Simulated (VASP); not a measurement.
Band gaps of SrBrF (space group P4/nmm) from VASP (PAW), without and with spin-orbit coupling. Semilocal levels are at their own relaxed cell, hybrids and mBJ at PBE's; 0.00 means no gap at that level.

The cell of the PBEsol run:

```
CELL_PARAMETERS angstrom
      4.18453     0.00000     0.00000
      0.00000     4.18453     0.00000
      0.00000     0.00000     7.30359
ATOMIC_POSITIONS crystal
  Sr 0.00000 0.50000 0.81394
  Sr 0.50000 0.00000 0.18606
  Br 0.50000 0.00000 0.64639
  Br 0.00000 0.50000 0.35361
  F  0.50000 0.50000 0.00000
  F  0.00000 0.00000 0.00000
```

```json
[
 {"level": "PBEsol", "gap without SOC (eV)": "5.03", "gap with SOC (eV)": "(withheld)", "shift (eV)": "(withheld)"}
]
```

**Question.** Fill in the missing entries.

**Answer.** 
- PBEsol, gap with SOC (eV): 4.86
- PBEsol, shift (eV): -0.17

Only levels that ran to the end are used. Left out are those held back, those with too coarse a band path, GW runs whose mesh misses a band edge, hybrids' fits of cells that aren't cubic and levels without matching references; a question may draw on a part of the rest.

The structure comes from a computed database's SrBrF entry (P4/nmm); how it stands against other phases isn't given here. It was relaxed first. Symmetry was kept, so distortions that lower it aren't found.
